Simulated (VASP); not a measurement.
VASP runs on Rb (bcc) share one base input (PBE GGA, plane waves, VASP's PBE PAW potentials (set 64)) and change the settings named in each case.

POSCAR:
```
Rb
5.7667080
 -0.4979183964   0.5000000000   0.4944292307
  0.4979183964  -0.5000000000   0.4944292307
  0.4979183964   0.5000000000  -0.4944292307
Rb
1
Cart
  0.0000000000   0.0000000000   0.0000000000
```

File KPOINTS:
```
K-points
0
Gamma
  8 8 8
```

INCAR:
```
ALGO = Normal
EDIFF = 1E-6
ENCUT = 400
GGA = PE
ISIF = 2
ISMEAR = 1
LASPH = .TRUE.
LCHARG = .FALSE.
LMAXMIX = 4
LREAL = .FALSE.
LWAVE = .FALSE.
NELM = 100
PREC = Accurate
SIGMA = 0.1
SYSTEM = Rb
```

POTCAR, in this order: Rb_sv (PBE.64 set). Program: vasp_std.

```json
[
 {"change": "base run", "plane waves": "1738"},
 {"change": "PREC = Low", "plane waves": "1738"},
 {"change": "PREC = Normal", "plane waves": "1738"},
 {"change": "PREC = Single", "plane waves": "1738"},
 {"change": "ADDGRID = .TRUE.", "plane waves": "1738"},
 {"change": "LASPH = .FALSE.", "plane waves": "1738"},
 {"change": "LREAL = Auto", "plane waves": "1738"}
]
```

The crystal is bcc Rb with its cell slightly strained from cubic to orthorhombic (Immm). The cell was not relaxed at this level.
